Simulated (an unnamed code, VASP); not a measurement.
# CaBrCl: VASP beside the unnamed code

INCAR

```
SYSTEM = CaBrCl
  ALGO = Normal
  DIPOL = 0.5 0.5 0.500
  EDIFF = 1E-6
  EDIFFG = -0.01
  ENCUT = 520
  GGA = PE
  IBRION = 2
  IDIPOL = 3
  ISIF = 2
  ISMEAR = 0
  IVDW = 12
  LASPH = .TRUE.
  LCHARG = .FALSE.
  LDIPOL = .TRUE.
  LREAL = .FALSE.
  LWAVE = .FALSE.
  NELM = 100
  NSW = 60
  PREC = Accurate
  SIGMA = 0.02
```

File KPOINTS:

```
k-points
0
G
  6 6 1
  0 0 0
```

File POSCAR:

```
CaBrCl
1.0
    4.3040971481      0.0000000000      0.0000000000
   -2.1520485740      3.7274574706      0.0000000000
    0.0000000000      0.0000000000     32.0000000000
Ca Cl Br
1 1 1
Direct
    0.0000000000      0.0000000000      0.5025777488
    0.3333333333      0.6666666667      0.5456114412
    0.6666666667      0.3333333333      0.4518108100
```

Input for the unnamed code:

```yaml
crystal:
  lattice:
    - [4.3040971481, 0.0, 0.0]
    - [-2.152048574, 3.7274574706, 0.0]
    - [0.0, 0.0, 32.0]
  atoms:
    - { symbol: Ca, position: [0.0, 0.0, 0.5025777488] }
    - { symbol: Cl, position: [0.3333333333, 0.6666666667, 0.5456114412] }
    - { symbol: Br, position: [0.6666666667, 0.3333333333, 0.45181081] }
  periodic: [true, true, false]
basis:
  ecutwfc: 420
kpoints:
  mp_grid: { grid: [6, 6, 1] }
  band_path:
    path:
      - [0, 0, 0]
      - [0.5, 0, 0]
      - [0.3333333333333, 0.3333333333333, 0]
      - [0, 0, 0]
    npoints: 8
hamiltonian:
  xc: pbe
  dispersion: d3bj
scf:
  occupations: { method: gaussian, width: 0.02 }
output:
  forces: true
  stress: true
  eigenvalues: true
  write_density: true
  write_potential: true
  elf: true
  volumetric_format: npy
relax:
  adjacent_minimum: "off"
  f_tol: 0.01
  max_steps: 40
```

Change from the starting cell: biaxial strain +0.040, atoms relaxed.

Alike in both runs: task relaxation of the atoms; functional PBE; dispersion D3(BJ); k mesh 6 × 6 × 1; occupations gaussian, width 0.02 eV; no spin polarisation.

|  | VASP | unnamed code |
| --- | --- | --- |
| version | VASP 6.6.1 | unnamed code |
| potentials or method | VASP PAW PBE potentials, release 64 (Ca_sv, Cl, Br) | scalar-relativistic, plane waves, PAW |
| plane-wave cutoff (eV) | 520 | 420 |
| valence electrons in the cell | 24 | 24 |

|  | VASP | unnamed code | unnamed code less VASP |
| --- | --- | --- | --- |
| gap on the k mesh at the Fermi level, each at its own relaxed structure (eV) | 5.37 | 5.37 | -0.003 |
| energy change over the relaxation (meV/atom) | -8 | -8 | -0.8 |

The unnamed code warned: «stress_scf_threshold_loose».

Run times:

- unnamed code: 37 s of wall time on 1 thread (processor not recorded), started by `dft run input.yaml --threads 1 --pin off --max-ram 3072MiB --backend cpu --events-out ev --progress --plain --runs-dir out`.

Each time is that of a single run on a shared host, so it is rough. The unnamed code's time covers its whole relaxation, of 4 steps. The unnamed code was a development build.
